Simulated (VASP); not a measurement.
Input:

```xyz
2
Lattice="1.8149 -3.1436 0.0000 1.8149 3.1436 0.0000 0.0000 0.0000 5.5908" Properties=species:S:1:pos:R:3 pbc="T T T"
Dy     1.8149     1.0479     1.3977
Dy     1.8149    -1.0479     4.1931
```

The numbers are results of PBE GGA, VASP's PBE PAW potentials (set 64) (plane waves; VASP), not measurements. Run with 480 eV cut-off, 10×10×6 Γ-centred mesh, first-order Methfessel-Paxton smearing of 0.10 eV, potentials Dy_3.

The 4f electrons are frozen in the core of the lanthanide potential, so the 4f levels and their magnetism are missing. Energy and stress use the plane-wave basis of the starting cell.

**Question.** The ions, cell shape and volume at an external pressure of 30.0 GPa are relaxed. What does this cell relax into?

**Answer.** 
```xyz
2
Lattice="1.5533 -2.6903 0.0000 1.5533 2.6903 0.0000 0.0000 0.0000 5.1021" Properties=species:S:1:pos:R:3 pbc="T T T"
Dy     1.5533     0.8968     1.2755
Dy     1.5533    -0.8968     3.8266
```
Space group P6_3/mmc (194), at a tolerance of 0.03 Å.

**Question.** How do energy and volume change from the first to the last step?

**Answer.** The energy (σ→0) changes by +755.4 meV/atom and the volume by -33.2 %, in 11 ionic steps.

The compound is Dy in the hcp structure. This run relaxes it under an external pressure of 30 GPa. Symmetry was kept, so distortions that lower it aren't found. Nor can the run change the stacking of the layers: at this pressure real dysprosium has left hcp for other close-packed stackings, so the result is compressed hcp, not the stable phase.
